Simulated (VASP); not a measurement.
**Driving VASP from ASE on Ni**

Do ASE scripts that read Ni from different structure formats give one answer, and do several routes find one equilibrium volume? All runs use LDA. Left out of this account: 1 further run (fields: a reference on another mesh). This is not the structure that Ni takes at ambient conditions. The start is a computed cell from the Materials Project.

Calculated with VASP 6.6.1; LDA, spin-polarised from a ferromagnetic start; plane waves and PAW (Ni).

## (1) Starting point

It takes space group P6_3/mmc (No. 194, hexagonal). The conventional cell has a = 2.448 Å, b = 2.448 Å, c = 4.073 Å, α = 90.00°, β = 90.00°, γ = 120.00°. Ni has 12 Ni at 2.45 to 2.48 Å nearest.

As a file:

```
Ni
1.0
     2.44802    0.00000    0.00000
    -1.22401    2.12005    0.00000
     0.00000    0.00000    4.07281
Ni
2
Direct
  0.33333 0.66667 0.25000
  0.66667 0.33333 0.75000
```

## (2) Total energy, forces and stress (LDA, through ASE)

A single point through ASE, with the structure read from a POSCAR.

run.py reads:

```python
import numpy as np
from ase.calculators.vasp import Vasp
from ase.io import read
from ase.dft.bandgap import bandgap

atoms = read('structure.vasp')

calc = Vasp(
    xc='lda',
    pp='LDA',
    prec='Accurate',
    encut=400,
    ediff=1e-06,
    nelm=100,
    ismear=-1,
    sigma=0.05,
    lreal=False,
    algo='Normal',
    nbands=19,
    ispin=2,
    lasph=True,
    lmaxmix=4,
    lorbit=11,
    lwave=False,
    lcharg=False,
    kpar=2,
    isif=2,
    pp_version='64',
    setups={'Ni': ''},
    kpts=(18, 18, 10),
    gamma=True,
    txt='vasp.out',
    magmom=[1.0, 1.0],
)
atoms.calc = calc

print("energy (eV):", round(atoms.get_potential_energy(), 6))
print("Fermi level (eV):", round(calc.get_fermi_level(), 4))
print("forces (eV/A):")
print(np.round(atoms.get_forces(), 4))
print("stress (GPa, Voigt, tension positive):", np.round(atoms.get_stress() * 160.21766, 3))
print("magnetic moment (muB):", round(atoms.get_magnetic_moment(), 3))
gap, p1, p2 = bandgap(calc, direct=False)
print("gap on the mesh (eV):", round(gap, 4))
```

structure.vasp reads:

```
Ni
1.0
    2.4480228978      0.0000000000      0.0000000000
   -1.2240114489      2.1200500186      0.0000000000
    0.0000000000      0.0000000000      4.0728075700
Ni
2
Direct
    0.3333333300      0.6666666700      0.2500000000
    0.6666666700      0.3333333300      0.7500000000
```

The projector-augmented-wave data sets are Ni (LDA family, release 64).

The run is started by

```bash
$ export ASE_VASP_COMMAND="mpirun -np 2 vasp_std"
$ python run.py
```

The log of the run:

```text
energy (eV): -13.073445
Fermi level (eV): 9.4672
forces (eV/A):
[[-0.  0.  0.]
 [ 0. -0.  0.]]
stress (GPa, Voigt, tension positive): [10.692 10.692 13.479 -0.     0.    -0.   ]
magnetic moment (muB): 1.183
gap on the mesh (eV): 0.0
```

It took 49 s on 2 MPI ranks of Intel Xeon Platinum 8259CL at 2.50GHz (Skylake/Cascade Lake), shared host; peak memory 0.35 GiB; 80 s of CPU time.

Lines that name or quote the potential files are left out of all logs, and their timing lines are given in words.

The INCAR that ASE wrote:

```
ENCUT = 400.000000
SIGMA = 0.050000
EDIFF = 1.00e-06
ALGO = Normal
PREC = Accurate
ISIF = 2
ISMEAR = -1
ISPIN = 2
KPAR = 2
LMAXMIX = 4
LORBIT = 11
NBANDS = 19
NELM = 100
MAGMOM = 2*1.0000
LASPH = .TRUE.
LCHARG = .FALSE.
LWAVE = .FALSE.
LREAL = .FALSE.
```

The KPOINTS that ASE wrote:

```
KPOINTS created by Atomic Simulation Environment
0
Gamma
18 18 10
0 0 0
```

vasp.out:

```text
[banner, memory and clock lines left out]
running    2 mpi-ranks, on    1 nodes
 distrk:  each k-point on    1 cores,    2 groups
 distr:  one band on    1 cores,    1 groups

 POSCAR found type information on POSCAR Ni
 POSCAR found :  1 types and       2 ions
 LDA part: xc-table for (Slater(with rela. corr.)+CA(PZ))
 , standard interpolation
 POSCAR, INCAR and KPOINTS ok, starting setup
 FFT: planning ... GRIDC
 FFT: planning ... GRID_SOFT
 FFT: planning ... GRID
 WAVECAR not read
 entering main loop
       N       E                     dE             d eps       ncg     rms          rms(c)
DAV:   1     0.789043854435E+02    0.78904E+02   -0.79286E+03 18064   0.129E+03
DAV:   2    -0.116506850171E+02   -0.90555E+02   -0.84248E+02 17031   0.221E+02
DAV:   3    -0.152670201282E+02   -0.36163E+01   -0.35262E+01 18693   0.547E+01
DAV:   4    -0.153100643296E+02   -0.43044E-01   -0.43021E-01 19563   0.537E+00
DAV:   5    -0.153112687650E+02   -0.12044E-02   -0.12044E-02 18972   0.879E-01    0.148E+01
DAV:   6    -0.138140571043E+02    0.14972E+01   -0.91024E+00 18457   0.667E+01    0.879E+00
DAV:   7    -0.131322584031E+02    0.68180E+00   -0.19786E+00 18577   0.276E+01    0.269E+00
DAV:   8    -0.130976510179E+02    0.34607E-01   -0.13107E-02 25550   0.142E+00    0.130E+00
DAV:   9    -0.130921803765E+02    0.54706E-02   -0.65099E-04 24608   0.298E-01    0.418E-01
DAV:  10    -0.130904059677E+02    0.17744E-02   -0.15488E-04 29330   0.244E-01    0.518E-02
DAV:  11    -0.130904261151E+02   -0.20147E-04   -0.23013E-05 17901   0.466E-02    0.355E-02
DAV:  12    -0.130904006908E+02    0.25424E-04   -0.20284E-06 15430   0.258E-02    0.153E-02
DAV:  13    -0.130904002406E+02    0.45029E-06   -0.23359E-06 15713   0.161E-02
   1 F= -.13090400E+02 E0= -.13073445E+02  d E =-.339103E-01  mag=     1.1828
```

OUTCAR, selected parts (step 2):

```text
ion  position               nearest neighbor table
   1  0.333  0.667  0.250-   2 2.48   2 2.48   2 2.48   2 2.48   2 2.48   2 2.48
   2  0.667  0.333  0.750-   1 2.48   1 2.48   1 2.48   1 2.48   1 2.48   1 2.48

  LATTYP: Found a hexagonal cell.
 ALAT       =     2.4480228978
 C/A-ratio  =     1.6637130207

 Subroutine GETGRP returns: Found 24 space group operations
 (whereof 12 operations were pure point group operations)

The static configuration has the point symmetry D_3d.
 The point group associated with its full space group is D_6h.

 Found    222 irreducible k-points:

   k-points           NKPTS =    222   k-points in BZ     NKDIM =    222   number of bands    NBANDS=     19

   dimension x,y,z NGX =    16 NGY =   16 NGZ =   28
   dimension x,y,z NGXF=    32 NGYF=   32 NGZF=   56

   ENCUT  =  400.0 eV  29.40 Ry    5.42 a.u.   3.99  3.99  6.64*2*pi/ulx,y,z

   NELECT =      20.0000    total number of electrons

 k-points in reciprocal lattice and weights: KPOINTS created by Atomic Simulation Env
   0.00000000  0.00000000  0.00000000       0.000
   0.05555556  0.00000000  0.00000000       0.002
   0.11111111  0.00000000  0.00000000       0.002
   0.16666667 -0.00000000  0.00000000       0.002
   0.22222222  0.00000000  0.00000000       0.002
   0.27777778  0.00000000  0.00000000       0.002
   0.33333333  0.00000000  0.00000000       0.002
   0.38888889  0.00000000  0.00000000       0.002
   0.44444444  0.00000000  0.00000000       0.002
[...]
0.33333333  0.27777778  0.50000000       0.004
   0.33333333  0.33333333  0.50000000       0.001

 average (electrostatic) potential at core
       1 -81.6555       2 -81.6555

 E-fermi :   9.4672

 spin component 1
 k-point     1 :       0.0000    0.0000    0.0000
  band No.  band energies     occupation
    ...
      8       7.9015      1.00000
      9       7.9015      1.00000
     10       8.8467      1.00000
     11       8.8467      1.00000
     12       8.9493      0.99997
     13      15.1142      0.00000
     14      32.6179      0.00000
     15      34.6774      0.00000
     16      34.6774      0.00000
     17      34.7957      0.00000
    ...

 k-point     2 :       0.0556    0.0000    0.0000
  band No.  band energies     occupation
    ...
      7       7.4413      1.00000
      8       7.8355      1.00000
      9       7.8711      1.00000
     10       8.1704      1.00000
     11       8.8584      0.99999
     12       9.7656      0.00255
     13      15.1338      0.00000
     14      31.5590      0.00000
     15      33.2156      0.00000
     16      33.3853      0.00000
    ...

 k-point     3 :       0.1111    0.0000    0.0000
  band No.  band energies     occupation
    ...
      7       7.3862      1.00000
      8       7.5716      1.00000
      9       7.7881      1.00000
     10       7.8760      1.00000
     11       8.8875      0.99999
     12      10.7337      0.00000
     13      15.1976      0.00000
     14      28.9532      0.00000
     15      31.6769      0.00000
     16      32.4404      0.00000
    ...

 k-point     4 :       0.1667   -0.0000    0.0000
  band No.  band energies     occupation
    ...
      7       7.5539      1.00000
      8       7.6713      1.00000
      9       7.7477      1.00000
     10       7.7758      1.00000
     11       8.9227      0.99998
     12      11.7987      0.00000
     13      15.3202      0.00000
     14      26.1966      0.00000
     15      30.0698      0.00000
     16      31.7615      0.00000
    ...

 k-point     5 :       0.2222    0.0000    0.0000
  band No.  band energies     occupation
    ...
      7       7.6094      1.00000
      8       7.7385      1.00000
      9       7.8462      1.00000
     10       8.0340      1.00000
     11       8.9546      0.99996
     12      12.9557      0.00000
     13      15.5194      0.00000
     14      23.5391      0.00000
     15      28.6136      0.00000
     16      30.8833      0.00000
    ...

 k-point     6 :       0.2778    0.0000    0.0000
  band No.  band energies     occupation
    ...
      7       7.4669      1.00000
      8       8.0868      1.00000
      9       8.1723      1.00000
     10       8.3212      1.00000
     11       8.9792      0.99994
     12      14.1988      0.00000
     13      15.7902      0.00000
     14      21.0847      0.00000
     15      27.3394      0.00000
     16      28.6896      0.00000
    ...

  Total       -1.4106346     -1.4106346     -1.7783265      0.0000000      0.0000000     -0.0000000
  in kB     -106.9226347   -106.9226347   -134.7927740      0.0000000      0.0000000     -0.0000000
  external PRESSURE =    -116.2126812 kB  Pullay stress =       0.0000000 kB

  energy-cutoff  :      400.00
  volume of cell :       21.14
      direct lattice vectors                 reciprocal lattice vectors
     2.448022898  0.000000000  0.000000000     0.408492911  0.235843492  0.000000000
    -1.224011449  2.120050019  0.000000000     0.000000000  0.471686984  0.000000000
     0.000000000  0.000000000  4.072807570     0.000000000  0.000000000  0.245530873

 POSITION                                       TOTAL-FORCE (eV/Angst)
 -----------------------------------------------------------------------------------
     -0.00000      1.41337      1.01820        -0.000000      0.000000      0.000000
      1.22401      0.70668      3.05461         0.000000     -0.000000      0.000000
 -----------------------------------------------------------------------------------
    total drift:                               -0.000000      0.000000     -0.000000

  FREE ENERGIE OF THE ION-ELECTRON SYSTEM (eV)
  ---------------------------------------------------
  free  energy   TOTEN  =       -13.0904002406 eV

  energy  without entropy=      -13.0564899037  energy(sigma->0) =      -13.07344507

 total charge
# of ion       s       p       d       tot
------------------------------------------
    1        0.511   0.521   8.340   9.372
    2        0.511   0.521   8.340   9.372
--------------------------------------------------
tot          1.022   1.042  16.679  18.743

 magnetization (x)
# of ion       s       p       d       tot
------------------------------------------
    1       -0.004  -0.019   0.617   0.595
    2       -0.004  -0.019   0.617   0.595
--------------------------------------------------
tot         -0.008  -0.037   1.234   1.189

[... 6 further parts left out ...]
```

The magnetic state follows from one typed start and may not be the lowest. At this level the cell is under a tension of 11.6 GPa, so at these settings it is away from equilibrium.

This step gave:

| Item | Value |
| --- | --- |
| SCF cycles | 13 |
| electrons | 20 |
| bands | 19 |
| irreducible k-points | 222 |
| symmetry operations | 24 |
| free energy (TOTEN) | -13.09 eV |
| energy at zero smearing | -13.07 eV |
| Fermi energy | 9.467 eV |
| pressure | -11.62 GPa |
| moment of the cell, from the last line of the log | 1.183 μB |
| metallic | yes |

Spin moment in the PAW sphere by atom:

```csv
atom,spin moment in the PAW sphere (μB)
Ni1,0.595
Ni2,0.595
```

The pressure is -11.62 GPa and the largest force 0.000 eV/Å, so the cell is not at a minimum at these settings.

## (3) Self-consistent run (LDA, through ASE)

The single point through ASE, with the structure read from a CIF with its space group. The mesh changes to 12×12×7, so this is no clean test of the format.

run.py, as its differences from that of step 2:

```diff
@@ -5,3 +5,3 @@
 
-atoms = read('structure.vasp')
+atoms = read('Ni.cif')
 
@@ -29,3 +29,3 @@
     setups={'Ni': ''},
-    kpts=(18, 18, 10),
+    kpts=(12, 12, 7),
     gamma=True,
```

Ni.cif reads:

```cif
data_Ni
_cell_length_a 2.44802290
_cell_length_b 2.44802290
_cell_length_c 4.07280757
_cell_angle_alpha 90.00000000
_cell_angle_beta 90.00000000
_cell_angle_gamma 120.00000000
_space_group_name_H-M_alt 'P6_3/mmc'
_space_group_name_Hall '-P 6c 2c'
_space_group_IT_number 194
loop_
_space_group_symop_operation_xyz
'x,y,z'
'-x,-y,-z'
'x-y,x,z+1/2'
'-x+y,-x,-z+1/2'
'-y,x-y,z'
'y,-x+y,-z'
'-x,-y,z+1/2'
'x,y,-z+1/2'
'-x+y,-x,z'
'x-y,x,-z'
'y,-x+y,z+1/2'
'-y,x-y,-z+1/2'
'-y,-x,-z+1/2'
'y,x,z+1/2'
'-x,-x+y,-z'
'x,x-y,z'
'-x+y,y,-z+1/2'
'x-y,-y,z+1/2'
'y,x,-z'
'-y,-x,z'
'x,x-y,-z+1/2'
'-x,-x+y,z+1/2'
'x-y,-y,-z'
'-x+y,y,z'
loop_
_atom_site_label
_atom_site_type_symbol
_atom_site_symmetry_multiplicity
_atom_site_Wyckoff_symbol
_atom_site_fract_x
_atom_site_fract_y
_atom_site_fract_z
_atom_site_occupancy
Ni1 Ni 2 c 0.3333333333 0.6666666667 0.2500000000 1
```

The log of the run:

```text
energy (eV): -13.066326
Fermi level (eV): 9.4653
forces (eV/A):
[[-0. -0.  0.]
 [ 0.  0.  0.]]
stress (GPa, Voigt, tension positive): [10.469 10.469 13.687  0.    -0.     0.   ]
magnetic moment (muB): 1.166
gap on the mesh (eV): 0.0
```

It took 19 s on 2 MPI ranks; peak memory 0.26 GiB.

ASE turned this into the INCAR:

```
ENCUT = 400.000000
SIGMA = 0.050000
EDIFF = 1.00e-06
ALGO = Normal
PREC = Accurate
ISIF = 2
ISMEAR = -1
ISPIN = 2
KPAR = 2
LMAXMIX = 4
LORBIT = 11
NBANDS = 19
NELM = 100
MAGMOM = 2*1.0000
LASPH = .TRUE.
LCHARG = .FALSE.
LWAVE = .FALSE.
LREAL = .FALSE.
```

The KPOINTS that ASE wrote:

```
KPOINTS created by Atomic Simulation Environment
0
Gamma
12 12 7
0 0 0
```

vasp.out:

```text
[... set-up lines as in an earlier step ...]
 entering main loop
       N       E                     dE             d eps       ncg     rms          rms(c)
DAV:   1     0.788278650589E+02    0.78828E+02   -0.79184E+03  6208   0.129E+03
DAV:   2    -0.115635576429E+02   -0.90391E+02   -0.84277E+02  5839   0.221E+02
DAV:   3    -0.152720578413E+02   -0.37085E+01   -0.36092E+01  6421   0.555E+01
DAV:   4    -0.153155586949E+02   -0.43501E-01   -0.43477E-01  6746   0.546E+00
DAV:   5    -0.153167727646E+02   -0.12141E-02   -0.12140E-02  6503   0.872E-01    0.148E+01
DAV:   6    -0.138028825330E+02    0.15139E+01   -0.91094E+00  6378   0.667E+01    0.888E+00
DAV:   7    -0.131266669088E+02    0.67622E+00   -0.19699E+00  6400   0.275E+01    0.270E+00
DAV:   8    -0.130921439074E+02    0.34523E-01   -0.13146E-02  8756   0.140E+00    0.129E+00
DAV:   9    -0.130865678484E+02    0.55761E-02   -0.65962E-04  8481   0.300E-01    0.408E-01
DAV:  10    -0.130848131510E+02    0.17547E-02   -0.15774E-04  9967   0.249E-01    0.723E-02
DAV:  11    -0.130848541252E+02   -0.40974E-04   -0.25695E-05  6393   0.534E-02    0.357E-02
DAV:  12    -0.130848305629E+02    0.23562E-04   -0.13686E-06  4706   0.236E-02    0.147E-02
DAV:  13    -0.130848285637E+02    0.19993E-05   -0.20275E-06  5313   0.160E-02    0.482E-03
DAV:  14    -0.130848286840E+02   -0.12034E-06   -0.26907E-07  3233   0.552E-03
   1 F= -.13084829E+02 E0= -.13066326E+02  d E =-.370063E-01  mag=     1.1664
```

OUTCAR, selected parts (step 3):

```text
  LATTYP: Found a hexagonal cell.
 ALAT       =     2.4480229000
 C/A-ratio  =     1.6637130192

 Found     76 irreducible k-points:

   k-points           NKPTS =     76   k-points in BZ     NKDIM =     76   number of bands    NBANDS=     19

   NELECT =      20.0000    total number of electrons

 E-fermi :   9.4653

 spin component 1
 k-point     1 :       0.0000    0.0000    0.0000
  band No.  band energies     occupation
    ...
      8       7.9060      1.00000
      9       7.9060      1.00000
     10       8.8514      1.00000
     11       8.8514      1.00000
     12       8.9494      0.99997
     13      15.1153      0.00000
     14      32.6178      0.00000
     15      34.6778      0.00000
     16      34.6778      0.00000
     17      34.7959      0.00000
    ...

 k-point     2 :       0.0833    0.0000    0.0000
  band No.  band energies     occupation
    ...
      7       7.4979      1.00000
      8       7.6686      1.00000
      9       7.8396      1.00000
     10       7.9659      1.00000
     11       8.8763      0.99999
     12      10.2394      0.00000
     13      15.1606      0.00000
     14      30.3165      0.00000
     15      32.5249      0.00000
     16      32.7864      0.00000
    ...

 k-point     3 :       0.1667   -0.0000    0.0000
  band No.  band energies     occupation
    ...
      7       7.5554      1.00000
      8       7.6757      1.00000
      9       7.7518      1.00000
     10       7.7773      1.00000
     11       8.9275      0.99998
     12      11.8008      0.00000
     13      15.3212      0.00000
     14      26.1970      0.00000
     15      30.0702      0.00000
     16      31.7617      0.00000
    ...

 k-point     4 :       0.2500    0.0000    0.0000
  band No.  band energies     occupation
    ...
      7       7.5418      1.00000
      8       7.9014      1.00000
      9       8.0089      1.00000
     10       8.1774      1.00000
     11       8.9727      0.99995
     12      13.5689      0.00000
     13      15.6501      0.00000
     14      22.2785      0.00000
     15      27.9521      0.00000
     16      29.8263      0.00000
    ...

  Total       -1.3811709     -1.3811709     -1.8057055     -0.0000000     -0.0000000      0.0000000
  in kB     -104.6893563   -104.6893563   -136.8680330     -0.0000000     -0.0000000      0.0000000
  external PRESSURE =    -115.4155818 kB  Pullay stress =       0.0000000 kB

  energy-cutoff  :      400.00
  volume of cell :       21.14
      direct lattice vectors                 reciprocal lattice vectors
     2.448022900  0.000000000  0.000000000     0.408492911  0.235843492  0.000000000
    -1.224011450  2.120050020  0.000000000     0.000000000  0.471686984  0.000000000
     0.000000000  0.000000000  4.072807570     0.000000000  0.000000000  0.245530873

 POSITION                                       TOTAL-FORCE (eV/Angst)
 -----------------------------------------------------------------------------------
     -0.00000      1.41337      1.01820        -0.000000     -0.000000      0.000000
      1.22401      0.70668      3.05461         0.000000      0.000000      0.000000
 -----------------------------------------------------------------------------------
    total drift:                               -0.000000      0.000000     -0.000000

  FREE ENERGIE OF THE ION-ELECTRON SYSTEM (eV)
  ---------------------------------------------------
  free  energy   TOTEN  =       -13.0848286840 eV

  energy  without entropy=      -13.0478224053  energy(sigma->0) =      -13.06632554

 total charge
# of ion       s       p       d       tot
------------------------------------------
    1        0.511   0.521   8.339   9.372
    2        0.511   0.521   8.339   9.372
--------------------------------------------------
tot          1.022   1.043  16.679  18.743

 magnetization (x)
# of ion       s       p       d       tot
------------------------------------------
    1       -0.004  -0.018   0.608   0.586
    2       -0.004  -0.018   0.608   0.586
--------------------------------------------------
tot         -0.008  -0.036   1.217   1.172

[... 5 parts as in an earlier step ...]

[... 10 further parts left out ...]
```

At this level the cell is under a tension of 11.5 GPa, so at these settings it is away from equilibrium.

Numbers from this step:

```yaml
scf_cycles: 14
irreducible_k_points: 76
free_energy_toten: -13.08 eV
fermi_energy: 9.465 eV
pressure: -11.54 GPa
moment_of_the_cell_from_the_last_line_of_the_log: 1.166 μB
```

The energy lies +3.56 meV an atom from the first script, on another mesh.

[end of part 1 of 3]

[Lines on the potential files, build, host, timing and source positions are cut from VASP's logs without a mark.]

[Logs are printed without paths, hosts, clocks, repeated set-up lines and the standing remarks that a program may print on its own settings, such as how far it seeks lower states.]

[Hosts, paths, dates, database ids (printed as entryN), source tags and the programs' standing remarks are cut or masked in the printed files.]

[A measured line is paired with the nearest computed mode of its activity, which favours agreement.]

[In band tables of VASP the shares of atoms and orbitals are scaled to a sum of 1 inside the atoms' spheres.]
